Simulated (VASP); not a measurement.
Consider the following.

```
CELL_PARAMETERS angstrom
      5.06045     2.92232    -0.00140
      5.06045    -2.92232     0.00140
      0.00000    -1.89990    -5.66722
ATOMIC_POSITIONS crystal
  Al 0.83363 0.83363 0.00000
  Al 0.16637 0.16637 0.00000
  Cl 0.78018 0.21982 0.76658
  Cl 0.21982 0.78018 0.23342
  Cl 0.42496 0.92963 0.76845
  Cl 0.92963 0.42496 0.23155
  Cl 0.57504 0.07037 0.23155
  Cl 0.07037 0.57504 0.76845
```

These are LDA (Ceperley-Alder, Perdew-Zunger), VASP's LDA PAW potentials (set 64) (plane waves; VASP) values and carry that method's errors. Settings: 400 eV cut-off, 6×6×5 Γ-centred mesh, Gaussian smearing of 0.010 eV, potentials Al Cl.

**Question.** The job: AlCl$_{3}$ (sg12), 8 atoms, LDA, optics run with many empty bands, 400 eV, 6×6×5 Γ-centred mesh. Roughly how much core time does it take on a busy server core?

**Answer.** About 4 core-minutes (one run on a shared machine, a rough figure). It had 55 irreducible k-points, 87 bands, up to 3071 plane waves and 13 electronic steps.

The compound is AlCl3 in the sg12 structure. It was relaxed first, which changed the volume by -5 %.
